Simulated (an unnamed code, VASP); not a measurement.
**One calculation of PtSO, two programs**

Contents of INCAR:

```
SYSTEM = PtSO
ALGO     = Normal         ! electronic algorithm
EDIFF    = 1E-6           ! SCF threshold, eV
ENCUT    = 520            ! plane-wave cutoff, eV
GGA      = PE             ! functional
ISIF     = 2              ! what is computed and relaxed
ISMEAR   = 0              ! smearing method
LASPH    = .True.         ! aspherical terms in the spheres
LCHARG   = .False.        ! write CHGCAR
LREAL    = .False.        ! projectors in reciprocal space
LWAVE    = .False.        ! write WAVECAR
NBANDS   = 18             ! bands
NELM     = 100            ! most SCF steps
PREC     = Accurate       ! precision mode
SIGMA    = 0.1            ! smearing width, eV
```

File KPOINTS:

```
k-points
0
Gamma
  6 6 4
  0 0 0
```

POSCAR

```
PtSO
1.0
    3.2418094861      0.0000000000      0.0000000000
   -1.6209047430      2.8074893691      0.0000000000
    0.0000000000      0.0000000000      4.7770181828
Pt S O
1 1 1
Direct
    0.3333333333      0.6666666667      0.0080690000
    0.6666666667      0.3333333333      0.2302610000
    0.0000000000      0.0000000000      0.7616700000
```

Input for the unnamed code:

```yaml
crystal:
  lattice:
    - [3.2418094861, 0.0, 0.0]
    - [-1.620904743, 2.8074893691, 0.0]
    - [0.0, 0.0, 4.7770181828]
  atoms:
    - { symbol: Pt, position: [0.3333333333, 0.6666666667, 0.008069] }
    - { symbol: S, position: [0.6666666667, 0.3333333333, 0.230261] }
    - { symbol: O, position: [0.0, 0.0, 0.76167] }
basis:
  ecutwfc: 420
kpoints:
  mp_grid: { grid: [6, 6, 4] }
hamiltonian:
  xc: pbe
scf:
  occupations: { method: gaussian, width: 0.1 }
output:
  forces: true
  stress: true
  eigenvalues: true
```

The cell comes from a database or a generator and needn't be the stable form of this composition.

Alike in both runs: task single point; functional PBE; k mesh 6 × 6 × 4; occupations gaussian, width 0.1 eV; no spin polarisation.

|  | VASP | unnamed code |
| --- | --- | --- |
| version | VASP 6.6.1 | unnamed code |
| potentials or method | VASP PAW PBE potentials, release 64 (Pt, S, O) | scalar-relativistic, plane waves, PAW |
| plane-wave cutoff (eV) | 520 | 420 |
| valence electrons in the cell | 22 | 30 |

The unnamed code gave:

- gap on the k mesh at the Fermi level (eV): 1.09
- least direct gap on the mesh (eV): 1.72
- pressure (GPa): 21.9
- largest component of the traceless stress (GPa): 8.93
- rms of the force components (eV/Å): 2.336

Task: What did VASP give for the same quantities?

Result: gap on the k mesh at the Fermi level (eV): 1.08; least direct gap on the mesh (eV): 1.72; pressure (GPa): 21.6; largest component of the traceless stress (GPa): 8.89; rms of the force components (eV/Å): 2.321.

Atom by atom the forces differ by 0.015 eV/Å (rms over components). The two sets of potentials don't hold the same shells in valence.

Caveats: so large a pressure means that the cell lies far from this level's equilibrium, or that cutoff or potentials fall short (VASP); spin-orbit coupling is left out, which moves the levels of the heavy elements; forces of over 1 eV/Å show positions far from the minimum, so gaps and moduli don't describe the material at rest. A hybrid or GW would open this gap; PBE tends to underestimate it. A k mesh can miss the band edges.
